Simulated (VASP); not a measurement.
A VASP calculation is set up with these files.

**INCAR**
```
SYSTEM = La
PREC = Accurate
ENCUT = 400
EDIFF = 1E-6
NELM = 100
ALGO = Normal
LREAL = .FALSE.
LASPH = .TRUE.
ISMEAR = 1
SIGMA = 0.1
GGA = PE
LMAXMIX = 6
LWAVE = .FALSE.
LCHARG = .FALSE.
ISIF = 2
LSORBIT = .TRUE.
MAGMOM = 0 0 0 0 0 0 0 0 0 0 0 0
GGA_COMPAT = .FALSE.
```

POSCAR:
```
La
1
    1.8850000000    -3.2649160000     0.0000000000
    1.8850000000     3.2649160000     0.0000000000
    0.0000000000     0.0000000000    12.1600000000
La
4
Direct
  0.0000000000   0.0000000000   0.5000000000
  0.0000000000   0.0000000000   0.0000000000
  0.3333330000   0.6666670000   0.2500000000
  0.6666670000   0.3333330000   0.7500000000
```

### KPOINTS
```
Automatic mesh
0
Gamma
7 7 2
0 0 0
```

POTCAR, in this order: La (PBE.64 set). Program: vasp_std.

What VASP printed:

**standard output**
```
 POSCAR found type information on POSCAR La
 POSCAR found :  1 types and       4 ions
 Reading from existing POTCAR

 -----------------------------------------------------------------------------
|                                                                             |
|     EEEEEEE  RRRRRR   RRRRRR   OOOOOOO  RRRRRR      ###     ###     ###     |
|     E        R     R  R     R  O     O  R     R     ###     ###     ###     |
|     E        R     R  R     R  O     O  R     R     ###     ###     ###     |
|     EEEEE    RRRRRR   RRRRRR   O     O  RRRRRR       #       #       #      |
|     E        R   R    R   R    O     O  R   R                               |
|     E        R    R   R    R   O     O  R    R      ###     ###     ###     |
|     EEEEEEE  R     R  R     R  OOOOOOO  R     R     ###     ###     ###     |
|                                                                             |
|     ERROR: Noncollinear calculations require that VASP is compiled          |
|     without the flag -DNGXhalf and-DNGZhalf.                                |
|     You probably tried to run a noncollinear calculation                    |
|     (LNONCOLLINEAR=T) with the executable vasp_std. Use vasp_ncl            |
|     instead!                                                                |
|                                                                             |
|       ---->  I REFUSE TO CONTINUE WITH THIS SICK JOB ... BYE!!! <----       |
|                                                                             |
 -----------------------------------------------------------------------------
```

Problem. Read the log: what went wrong, and how is it fixed?

Solution. The cause: LSORBIT needs the non-collinear program vasp_ncl. VASP stops with an error: ERROR: Noncollinear calculations require that VASP is compiled without the flag -DNGXhalf and-DNGZhalf. You probably tried to run a noncollinear calculation (LNONCOLLINEAR=T) with the executable vasp_std. Use vasp_ncl instead! ----> I REFUSE TO CONTINUE WITH THIS SICK JOB ... BYE!!! <---- To mend it, run vasp_ncl.

The mended run (PBE GGA with spin-orbit coupling, plane waves, VASP's PBE PAW potentials (set 64)) converges, and its OSZICAR ends with
```
   1 F= -.20769649E+02 E0= -.20769521E+02  d E =-.385656E-03  mag=    -0.0000    -0.0000    -0.0000
```

The compound is La in the dhcp structure. The cell was not relaxed at this level.
